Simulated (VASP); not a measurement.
# InS monolayer and its bilayer, part 3 of 6

What are the lattice, gap and band positions of InS monolayer, and what does a second sheet change?

VASP 6.6.1, plane waves and PAW; the level of theory is named at each step.

So far, gap on the k-mesh (eV): step 2 (relaxing the monolayer) 1.83.

**4. Potential and states of the slab**

Level of this step: optB86b-vdW; plane waves and PAW (In, S) (VASP).

A static run writes the electrostatic potential without exchange and correlation (LVHAR), which is flat in the vacuum and gives the level to count from. The dipole correction cancels the field that unlike faces would set up across the vacuum.

Input file INCAR:

```
SYSTEM = InS
PREC = Normal
ENCUT = 350
EDIFF = 1E-06
NELM = 120
ISMEAR = 0
SIGMA = 0.03
LREAL = .FALSE.
ALGO = Fast
GGA = MK
AGGAC = 0
LUSE_VDW = .TRUE.
PARAM1 = 0.1234
PARAM2 = 1
LASPH = .TRUE.
NBANDS = 15
LORBIT = 11
LWAVE = .FALSE.
LCHARG = .TRUE.
IDIPOL = 3
LDIPOL = .TRUE.
DIPOL = 0.5 0.5 0.5
LVHAR = .TRUE.
LVACPOTAV = .TRUE.
NEDOS = 1500
LELF = .TRUE.
```

Input file POSCAR:

```
InS
1.0
    3.8935014421      0.0000000000      0.0000000000
   -1.9467507211      3.3718711585      0.0000000000
    0.0000000000      0.0000000000     22.0000000000
In S
2 2
Direct
    0.3333333333      0.6666666667      0.4363226172
    0.3333333333      0.6666666667      0.5636773828
    0.6666666667      0.3333333333      0.3809920185
    0.6666666667      0.3333333333      0.6190079815
```

Input file KPOINTS:

```
Automatic mesh
0
Gamma
9 9 1
0 0 0
```

Input file KPOINTS_OPT:

```
Line mode
14
Line-mode
Reciprocal
  0.00000000   0.00000000   0.00000000 GAMMA
  0.50000000   0.00000000   0.00000000 M

  0.50000000   0.00000000   0.00000000 M
  0.33333333   0.33333333   0.00000000 K

  0.33333333   0.33333333   0.00000000 K
  0.00000000   0.00000000   0.00000000 GAMMA
```

PAW data sets: In and S (PBE family, release 64).

The run is started by

```sh
> mpirun -np 4 vasp_std
```

What it wrote:

```text
[banner, memory and clock lines left out]
running    4 mpi-ranks, on    1 nodes
 distrk:  each k-point on    4 cores,    1 groups
 distr:  one band on    1 cores,    4 groups

 POSCAR found type information on POSCAR InS
 POSCAR found :  2 types and       4 ions
 [... a notice as in an earlier step ...]

 [... a notice as in an earlier step ...]

 LDA part: xc-table for (Slater+PW92), standard interpolation
|                                                                             |
|           W    W    AA    RRRRR   N    N  II  N    N   GGGG   !!!           |
|           W    W   A  A   R    R  NN   N  II  NN   N  G    G  !!!           |
|           W    W  A    A  R    R  N N  N  II  N N  N  G       !!!           |
|           W WW W  AAAAAA  RRRRR   N  N N  II  N  N N  G  GGG   !            |
|           WW  WW  A    A  R   R   N   NN  II  N   NN  G    G                |
|           W    W  A    A  R    R  N    N  II  N    N   GGGG   !!!           |
|                                                                             |
|     The number of bands has been changed from the values supplied in        |
|     The orbitals not found in the WAVECAR file will be initialized with     |
|     random numbers, which is usually adequate. For correlated               |
|     calculations, however, you should redo the groundstate calculation.     |
|     I found NBANDS = 15. Now, NBANDS = 16.                                  |
|                                                                             |

 POSCAR, INCAR and KPOINTS ok, starting setup
 FFT: planning ... GRIDC
 FFT: planning ... GRID_SOFT
 FFT: planning ... GRID
 WAVECAR not read
 entering main loop
       N       E                     dE             d eps       ncg     rms          rms(c)
DAV:   1     0.106976266511E+03    0.10698E+03   -0.45224E+03   384   0.580E+02
DAV:   2     0.583482157556E+01   -0.10114E+03   -0.95595E+02   544   0.126E+02
DAV:   3    -0.928855180767E+01   -0.15123E+02   -0.14934E+02   520   0.552E+01
DAV:   4    -0.971145932684E+01   -0.42291E+00   -0.42200E+00   464   0.116E+01
DAV:   5    -0.972269590109E+01   -0.11237E-01   -0.11231E-01   576   0.186E+00    0.848E+00
RMM:   6    -0.892732101938E+01    0.79537E+00   -0.11990E+00   423   0.429E+00    0.558E+00
RMM:   7    -0.889366272933E+01    0.33658E-01   -0.50015E-01   446   0.287E+00    0.216E+00
RMM:   8    -0.887530941138E+01    0.18353E-01   -0.76223E-02   422   0.138E+00    0.212E-01
RMM:   9    -0.887336199318E+01    0.19474E-02   -0.75518E-03   470   0.535E-01    0.162E-01
RMM:  10    -0.887360538038E+01   -0.24339E-03   -0.20534E-03   492   0.252E-01    0.830E-02
RMM:  11    -0.887369632855E+01   -0.90948E-04   -0.39603E-04   464   0.133E-01    0.428E-02
RMM:  12    -0.887369213189E+01    0.41967E-05   -0.20744E-04   486   0.793E-02    0.156E-02
RMM:  13    -0.887369977176E+01   -0.76399E-05   -0.45714E-05   495   0.434E-02    0.101E-02
RMM:  14    -0.887372003577E+01   -0.20264E-04   -0.14298E-05   484   0.233E-02    0.915E-03
RMM:  15    -0.887373113968E+01   -0.11104E-04   -0.53455E-06   435   0.115E-02    0.328E-03
RMM:  16    -0.887376602415E+01   -0.34884E-04   -0.51561E-06   443   0.910E-03    0.109E-02
RMM:  17    -0.887377774954E+01   -0.11725E-04   -0.99431E-07   388   0.498E-03    0.484E-03
RMM:  18    -0.887378226454E+01   -0.45150E-05   -0.45412E-07   365   0.310E-03    0.155E-03
RMM:  19    -0.887378599049E+01   -0.37260E-05   -0.33790E-07   357   0.230E-03    0.720E-04
RMM:  20    -0.887378709566E+01   -0.11052E-05   -0.10815E-07   267   0.137E-03    0.510E-04
RMM:  21    -0.887378790698E+01   -0.81132E-06   -0.12934E-07   285   0.134E-03
|                                                                             |
|           W    W    AA    RRRRR   N    N  II  N    N   GGGG   !!!           |
|           W    W   A  A   R    R  NN   N  II  NN   N  G    G  !!!           |
|           W    W  A    A  R    R  N N  N  II  N N  N  G       !!!           |
|           W WW W  AAAAAA  RRRRR   N  N N  II  N  N N  G  GGG   !            |
|           WW  WW  A    A  R   R   N   NN  II  N   NN  G    G                |
|           W    W  A    A  R    R  N    N  II  N    N   GGGG   !!!           |
|                                                                             |
|     Did not find any points to average over, which means that no vacuum     |
|     field-free region was found. Please increase the size of  your cell     |
|     in the dimension of the dipole correction to obtain accurate            |
|     workfunction values.                                                    |
|                                                                             |

   1 F= -.88737879E+01 E0= -.88737879E+01  d E =-.852484E-12
 Start KPOINTS_OPT (optional k-point list driver)
k-point batch [1-12\42]
       N       E                     dE             ncg
DAV:   1    -0.349580132981E+03   -0.22500E+04      384
DAV:   2    -0.143746301963E+04   -0.10879E+04      560
DAV:   3    -0.160533155667E+04   -0.16787E+03      472
DAV:   4    -0.161017118922E+04   -0.48396E+01      560
DAV:   5    -0.161028186038E+04   -0.11067E+00      496
DAV:   6    -0.161028590931E+04   -0.40489E-02      592
DAV:   7    -0.161028602942E+04   -0.12011E-03      520
DAV:   8    -0.161028603449E+04   -0.50699E-05      480
DAV:   9    -0.161028603486E+04   -0.36751E-06      352
[...]
k-point batch [37-42\42]
       N       E                     dE             ncg
DAV:   1     0.189020182138E+04   -0.42433E+03      192
DAV:   2     0.136075874867E+04   -0.52944E+03      304
DAV:   3     0.127740696776E+04   -0.83352E+02      256
DAV:   4     0.127554237193E+04   -0.18646E+01      272
DAV:   5     0.127547910208E+04   -0.63270E-01      264
DAV:   6     0.127547679138E+04   -0.23107E-02      288
DAV:   7     0.127547675282E+04   -0.38557E-04      280
DAV:   8     0.127547675263E+04   -0.18863E-06      224
```

Run time: 46 s. Hardware: 4 MPI ranks of Intel Xeon Platinum 8259CL at 2.50GHz (Skylake/Cascade Lake), shared host; peak memory 0.98 GiB; 2.4 min of CPU time.

From OUTCAR (step 4):

```text
The static configuration has the point symmetry D_3h.

 Found     12 irreducible k-points:

   k-points           NKPTS =     12   k-points in BZ     NKDIM =     12   number of bands    NBANDS=     16

   NELECT =      18.0000    total number of electrons

 E-fermi :  -3.1265

 k-point     1 :       0.0000    0.0000    0.0000
  band No.  band energies     occupation
    ...
      5      -3.9015      2.00000
      6      -3.9015      2.00000
      7      -3.8433      2.00000
      8      -3.8433      2.00000
      9      -3.3543      2.00000
     10      -1.4389      0.00000
     11       0.0530      0.00000
     12       2.3604      0.00000
     13       2.3605      0.00000
     14       2.3724      0.00000
    ...

 k-point     2 :       0.1111   -0.0000    0.0000
  band No.  band energies     occupation
    ...
      5      -4.4820      2.00000
      6      -4.3845      2.00000
      7      -4.0348      2.00000
      8      -3.9622      2.00000
      9      -3.2897      2.00000
     10      -0.9554      0.00000
     11       0.5802      0.00000
     12       1.6644      0.00000
     13       2.4470      0.00000
     14       2.5095      0.00000
    ...

Total vdW correction in eV:      4.5844955

  Total       -0.0181351     -0.0181351     -0.0211273      0.0000000     -0.0000000     -0.0000000
  in kB       -0.1005997     -0.1005997     -0.1171980      0.0000000     -0.0000000     -0.0000000
  external PRESSURE =      -0.1061324 kB  Pullay stress =       0.0000000 kB

 POSITION                                       TOTAL-FORCE (eV/Angst)
 -----------------------------------------------------------------------------------
     -0.00000      2.24791      9.59910         0.000000      0.000000      0.007316
     -0.00000      2.24791     12.40090         0.000000     -0.000000     -0.007316
      1.94675      1.12396      8.38182         0.000000     -0.000000     -0.003081
      1.94675      1.12396     13.61818        -0.000000      0.000000      0.003081
 -----------------------------------------------------------------------------------
    total drift:                                0.000007     -0.000004      0.000000

  FREE ENERGIE OF THE ION-ELECTRON SYSTEM (eV)
  ---------------------------------------------------
  free  energy   TOTEN  =        -8.8737879070 eV

  energy  without entropy=       -8.8737879070  energy(sigma->0) =       -8.87378791

Total vdW correction in eV:      4.5844991

 vacuum level on the upper side and lower side of the slab         3.346         3.346

[... 10 parts as in an earlier step ...]

[... 4 further parts left out ...]
```

Numbers from this step:

```
electronic cycles                                 : 21
Fermi energy                                      : -3.127 eV
least gap on mesh and path                        : 1.825 eV
least direct gap on mesh and path                 : 1.915 eV
vacuum levels                                     : 3.346, 3.346 eV
ionisation potentials of the upper and lower face : 6.610, 6.610 eV
electron affinities of the upper and lower face   : 4.785, 4.785 eV
```

The electronic bands at the labelled points (eV, zero at the valence-band top; v1 is the highest filled band, c1 the lowest empty one):

```tsv
point	v4	v3	v2	v1	c1	c2	c3	c4
Γ	-0.64	-0.58	-0.58	-0.09	1.83	3.32	5.62	5.62
0.46 of the way	-1.73	-1.11	-1.00	-0.02	2.91	3.45	5.11	5.28
M	-1.60	-1.54	-1.45	-0.81	2.42	2.71	4.48	4.96
0.46 of the way	-2.16	-1.88	-1.38	-0.79	2.72	3.12	4.72	4.99
K	-2.82	-1.71	-1.30	-0.88	2.69	3.45	4.19	5.27
0.54 of the way	-1.70	-1.50	-1.34	-0.05	3.15	3.68	4.84	5.50
Γ	-0.64	-0.58	-0.58	-0.09	1.83	3.32	5.62	5.62
```

Of the projections kept (In, S), the largest for each band there; the rest of the weight can lie on other orbitals:

```tsv
point	v4	v3	v2	v1	c1	c2	c3	c4
Γ	S 0.76	S 0.78	S 0.78	S 0.67	In 0.51	In 0.79	In 0.96	In 0.96
M	S 0.64	S 0.71	S 0.68	In 0.64	In 0.63	In 0.69	In 0.83	In 0.85
K	S 0.57	S 0.68	S 0.77	In 0.76	In 0.69	In 0.67	In 0.63	In 0.74
Γ	S 0.76	S 0.78	S 0.78	S 0.67	In 0.51	In 0.79	In 0.96	In 0.96
```

Zero at the Fermi level. Table of planar average of the electrostatic potential by height:

height (Å), planar average of the electrostatic potential (eV) and a bar from the least value:
```
      0.0       6.47 ##############################
      0.5       6.47 ##############################
      1.0       6.47 ##############################
      1.5       6.47 ##############################
      2.0       6.47 ##############################
      2.5       6.47 ##############################
      3.0       6.47 ##############################
      3.5       6.47 ##############################
      4.0       6.47 ##############################
      4.5       6.47 ##############################
      5.0       6.47 ##############################
      5.5       6.47 ##############################
      6.0       6.45 ##############################
      6.5       6.35 ##############################
      7.0       5.94 #############################
      7.5       4.12 #########################
      8.0      -3.70 ##########
      8.5      -8.94 
      9.0      -6.85 ####
      9.5      -6.33 #####
     10.0      -4.52 #########
     10.5       0.25 ##################
     11.0       3.15 ########################
     11.5       0.25 ##################
     12.0      -4.52 #########
     12.5      -6.33 #####
     13.0      -6.85 ####
     13.5      -8.94 
     14.0      -3.70 ##########
     14.5       4.12 #########################
     15.0       5.94 #############################
     15.5       6.35 ##############################
     16.0       6.45 ##############################
     16.5       6.47 ##############################
     17.0       6.47 ##############################
     17.5       6.47 ##############################
     18.0       6.47 ##############################
     18.5       6.47 ##############################
     19.0       6.47 ##############################
     19.5       6.47 ##############################
     20.0       6.47 ##############################
     20.5       6.47 ##############################
     21.0       6.47 ##############################
     21.5       6.47 ##############################
```

Density of states in the PAW spheres, an atom over height of the layer and energy from the Fermi level.

Values in states/eV, 22 rows by 4 columns, each cell a mean:
```
0.00 0.00 0.00 0.00
0.22 0.15 0.15 0.22
0.33 0.35 0.35 0.33
0.46 0.49 0.49 0.46
0.61 0.32 0.32 0.61
1.28 0.55 0.55 1.28
1.12 0.61 0.61 1.12
0.40 0.31 0.31 0.40
0.57 0.55 0.55 0.57
0.19 0.20 0.20 0.19
0.09 0.11 0.11 0.09
0.14 0.20 0.20 0.14
0.13 0.23 0.23 0.13
0.25 0.48 0.48 0.25
0.20 0.70 0.70 0.20
0.25 0.92 0.92 0.25
0.00 0.00 0.00 0.00
0.00 0.00 0.00 0.00
0.00 0.00 0.00 0.00
0.00 0.00 0.00 0.00
0.00 0.00 0.00 0.00
0.00 0.00 0.00 0.00
```
Columns: height of the layer (Å) from 8.4 to 13.6 (not evenly spaced); rows upwards: energy from the Fermi level (eV) from -7.9 to 0.5.

Valence density in the ca plane at fractional y = 0.333, with atoms of S within 0.2 Å of it. It is the smooth field of the valence electrons, not physical close to the nuclei.

Ten even steps from '0' (0.0 e/Å³) to '9' (1.1 e/Å³), each cell a mean:
```
00000000000000000012443210000001134432000000
00000000000000000026998410000001259985100000
00000000000000000159649620000001388488300000
00000000000000000159539620000001387289300000
00000000000000000137998420000001269996200000
00000000000000000013554210000001135542000000
00000000000000000001111110000001112110000000
00000000000000000000001111000011111000000000
00000000000000000000001111000011110000000000
00000000000000000000111110000001111110000000
```
Columns run along c (16.0 Å, from fractional 0.05 to 0.77 of the cell), rows up along a (3.9 Å). Atoms in or near the plane, at fractional coordinates: S at (0.38, 0.67), S at (0.62, 0.67).

ELF in the ca plane at fractional y = 0.333, with atoms of S within 0.2 Å of it. It is the smooth field of the valence electrons, not physical close to the nuclei.

Ten even steps from '0' (0.00) to '9' (0.92), each cell a mean:
```
00000000000001024678888743222224688888642110
00000000000003346899888852100024788899874100
00000000000001247999657862000025785589986400
00000000000000367999547862000025785589985210
00000000000000136899888852000024788899975340
00000000000000024688888742221224688888742100
00000000000000001245666544455544566654310000
00000000000000000001123467777776532110000000
00000000000000000000123467777776532100000000
00000000000000001234555545555555555543210000
```
Columns run along c (16.0 Å, from fractional 0.05 to 0.77 of the cell), rows up along a (3.9 Å). Atoms in or near the plane, at fractional coordinates: S at (0.38, 0.67), S at (0.62, 0.67).

The map of layer states is cut here 0.5 eV above the Fermi level, so it leaves out the states above that.

The vacuum level lies 6.61 eV above the highest filled level at the upper face; both faces agree, as the slab has next to no dipole.

The program found no field-free point at its default tolerance, but its printed level agrees with the flat part of the planar average.

**5. The slab in a field, field -0.1**

A field across the slab, with the atoms held, gives the electronic response: the dipole changes linearly with the field, and the energy has a linear term from the slab's own dipole and a quadratic one from its polarisability.

INCAR, as its differences from that of step 4:

```diff
@@ -18,3 +18,4 @@
 LWAVE = .FALSE.
-LCHARG = .TRUE.
+LCHARG = .FALSE.
+KPAR = 4
 IDIPOL = 3
@@ -22,5 +23,2 @@
 DIPOL = 0.5 0.5 0.5
-LVHAR = .TRUE.
-LVACPOTAV = .TRUE.
-NEDOS = 1500
-LELF = .TRUE.
+EFIELD = -0.1
```

POSCAR is that of step 4.

KPOINTS is that of step 4.

The run is started by

```sh
> mpirun -np 4 vasp_std
```

What it wrote:

```text
[... set-up lines as in an earlier step ...]
 entering main loop
       N       E                     dE             d eps       ncg     rms          rms(c)
DAV:   1     0.105737423186E+03    0.10574E+03   -0.44219E+03   360   0.607E+02
DAV:   2     0.606849363055E+01   -0.99669E+02   -0.92748E+02   522   0.133E+02
DAV:   3    -0.926639929651E+01   -0.15335E+02   -0.15153E+02   472   0.586E+01
DAV:   4    -0.972737117869E+01   -0.46097E+00   -0.45982E+00   487   0.127E+01
DAV:   5    -0.973986131972E+01   -0.12490E-01   -0.12488E-01   494   0.207E+00    0.850E+00
RMM:   6    -0.892943979036E+01    0.81042E+00   -0.12517E+00   397   0.463E+00    0.558E+00
RMM:   7    -0.889792066255E+01    0.31519E-01   -0.56651E-01   420   0.317E+00    0.217E+00
RMM:   8    -0.887750769467E+01    0.20413E-01   -0.85339E-02   426   0.153E+00    0.212E-01
RMM:   9    -0.887593423480E+01    0.15735E-02   -0.77359E-03   471   0.592E-01    0.183E-01
RMM:  10    -0.887598062181E+01   -0.46387E-04   -0.22000E-03   481   0.265E-01    0.117E-01
RMM:  11    -0.887614528392E+01   -0.16466E-03   -0.51404E-04   439   0.153E-01    0.367E-02
RMM:  12    -0.887613449045E+01    0.10793E-04   -0.24106E-04   468   0.895E-02    0.152E-02
RMM:  13    -0.887617840057E+01   -0.43910E-04   -0.83397E-05   471   0.555E-02    0.132E-02
RMM:  14    -0.887618718086E+01   -0.87803E-05   -0.20295E-05   487   0.239E-02    0.103E-02
RMM:  15    -0.887619680867E+01   -0.96278E-05   -0.42508E-06   398   0.109E-02    0.606E-03
RMM:  16    -0.887621882773E+01   -0.22019E-04   -0.84806E-06   442   0.137E-02    0.378E-03
RMM:  17    -0.887626030648E+01   -0.41479E-04   -0.61123E-06   407   0.962E-03    0.613E-03
RMM:  18    -0.887626829117E+01   -0.79847E-05   -0.65332E-07   341   0.367E-03    0.335E-03
RMM:  19    -0.887627444934E+01   -0.61582E-05   -0.35304E-07   282   0.221E-03    0.244E-03
RMM:  20    -0.887628073716E+01   -0.62878E-05   -0.80907E-07   356   0.331E-03    0.737E-04
RMM:  21    -0.887628061119E+01    0.12597E-06   -0.47538E-08   179   0.122E-03
   1 F= -.88762806E+01 E0= -.88762806E+01  d E =-.163323E-20
```

The job ended after 1.7 min (4 MPI ranks; peak memory 1.6 GiB).

OUTCAR, selected parts (step 5):

```text
   NELECT =      18.0000    total number of electrons

 dipolmoment           0.000000      0.000000     -0.049827 electrons x Angstroem

 E-fermi :  -3.0721

 k-point     1 :       0.0000    0.0000    0.0000
  band No.  band energies     occupation
    ...
      5      -3.9082      2.00000
      6      -3.9082      2.00000
      7      -3.8372      2.00000
      8      -3.8371      2.00000
      9      -3.3548      2.00000
     10      -1.4395      0.00000
     11       0.0528      0.00000
     12       2.1702      0.00000
     13       2.3599      0.00000
     14       2.3599      0.00000
    ...

Total vdW correction in eV:      4.5844641

  Total       -0.0172360     -0.0172360     -0.0239504      0.0000000      0.0000000      0.0000000
  in kB       -0.0956121     -0.0956121     -0.1328585      0.0000000      0.0000000      0.0000000
  external PRESSURE =      -0.1080276 kB  Pullay stress =       0.0000000 kB

 POSITION                                       TOTAL-FORCE (eV/Angst)
 -----------------------------------------------------------------------------------
     -0.00000      2.24791      9.59910        -0.000000      0.000000      0.028893
     -0.00000      2.24791     12.40090        -0.000000     -0.000000      0.014494
      1.94675      1.12396      8.38182         0.000000      0.000000     -0.025049
      1.94675      1.12396     13.61818         0.000000      0.000000     -0.018339
 -----------------------------------------------------------------------------------
    total drift:                                0.000006     -0.000005     -0.000219

  FREE ENERGIE OF THE ION-ELECTRON SYSTEM (eV)
  ---------------------------------------------------
  free  energy   TOTEN  =        -8.8762806112 eV

  energy  without entropy=       -8.8762806112  energy(sigma->0) =       -8.87628061

Total vdW correction in eV:      4.5844757

 vacuum level on the upper side and lower side of the slab         3.639         2.230

[... 8 parts as in an earlier step ...]

[... 9 further parts left out ...]
```

Numbers from this step:

```
free energy (TOTEN) : -8.876 eV
Fermi energy        : -3.072 eV
dipole moment       : 0, 0, -0.04983 e·Å
```

VASP counts the dipole in electrons times Å, so a positive number points the physical dipole along −c. A positive EFIELD is likewise a physical field along −c.

Energy at zero smearing: -8.87628 eV.

[end of part 3 of 6]

[Lines on the potential files, build, host, timing and source positions are cut from VASP's logs without a mark.]

[Logs are printed without paths, hosts, clocks, repeated set-up lines and the standing remarks that a program may print on its own settings, such as how far it seeks lower states.]

[Hosts, paths, dates, database ids (printed as entryN), source tags and the programs' standing remarks are cut or masked in the printed files.]

[Runs that stopped without an error message from VASP are left out.]

[In band tables of VASP the shares of atoms and orbitals are scaled to a sum of 1 inside the atoms' spheres.]
